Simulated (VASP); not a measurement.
A convergence study with VASP on ZrO$_{2}$ (fluorite): one setting is varied, all else stays as given below, so the limit is that of these other settings. The cell's lengths are 1 % over those of the tabulated start and one atom is moved, so it is off equilibrium.

```yaml
crystal:
  lattice:
    - [0.00000, 2.57045, 2.57045]
    - [2.57045, 0.00000, 2.57045]
    - [2.57045, 2.57045, 0.00000]
  atoms:
    - { symbol: Zr, position: [0.00000, 0.00000, 0.00000] }
    - { symbol: O, position: [0.25000, 0.25000, 0.25000] }
    - { symbol: O, position: [0.73821, 0.76179, 0.76179] }
```

Level of theory: PBE GGA, VASP's PBE PAW potentials (set 64) (plane waves; VASP 6.6.1). The tightest run used: 1000 eV cut-off, 8×8×8 Γ-centred mesh, Gaussian smearing of 0.050 eV, potentials Zr_sv O.

Gaps are read on the run's mesh, which can miss a band edge.

The settings run are ENCUT = 250; ENCUT = 300; ENCUT = 350; ENCUT = 400; ENCUT = 450; ENCUT = 500; ENCUT = 550; ENCUT = 600; ENCUT = 650; ENCUT = 700; ENCUT = 750; ENCUT = 800; ENCUT = 850; ENCUT = 1000. From which on does the energy per atom stay within 0.01 eV/atom of the tightest run?

From ENCUT = 400 on: it is off by 0.0065 there and by no more than 0.01 in any finer run, while ENCUT = 350 is off by 0.0196.
| setting | E (eV/atom) | pressure (GPa) | largest force (eV/Å) | gap on the mesh (eV) | plane waves | difference judged (eV/atom) |
|---|---|---|---|---|---|---|
| ENCUT = 250 | -9.7908 | -98.57 | 0.625 | 3.241 | 314 | 0.2699 |
| ENCUT = 300 | -9.6293 | -46.85 | 0.584 | 3.324 | 415 | 0.1084 |
| ENCUT = 350 | -9.5404 | -21.30 | 0.534 | 3.247 | 531 | 0.0196 |
| ENCUT = 400 | -9.5274 | -8.70 | 0.569 | 3.279 | 636 | 0.0065 |
| ENCUT = 450 | -9.5189 | -3.99 | 0.574 | 3.269 | 754 | 0.0019 |
| ENCUT = 500 | -9.5158 | -2.87 | 0.573 | 3.266 | 887 | 0.0051 |
| ENCUT = 550 | -9.5161 | -2.86 | 0.573 | 3.266 | 1012 | 0.0048 |
| ENCUT = 600 | -9.5175 | -3.03 | 0.573 | 3.267 | 1158 | 0.0034 |
| ENCUT = 650 | -9.5189 | -3.09 | 0.573 | 3.269 | 1303 | 0.0020 |
| ENCUT = 700 | -9.5199 | -3.03 | 0.573 | 3.269 | 1458 | 0.0010 |
| ENCUT = 750 | -9.5204 | -2.92 | 0.573 | 3.270 | 1604 | 0.0004 |
| ENCUT = 800 | -9.5209 | -2.80 | 0.573 | 3.270 | 1807 | 0.0000 |
| ENCUT = 850 | -9.5209 | -2.71 | 0.574 | 3.270 | 1926 | 0.0000 |
| ENCUT = 1000 | -9.5209 | -2.67 | 0.573 | 3.270 | 2468 | 0.0000 |

Left out are rungs that failed or repeat a setting and relaxations that didn't move; long series are thinned to 24 rows.

The compound is ZrO2 in the fluorite structure, the high-temperature cubic form, which is unstable at 0 K; the monoclinic form is the stable one. The cell was not relaxed at this level, it is distorted from the ideal structure.
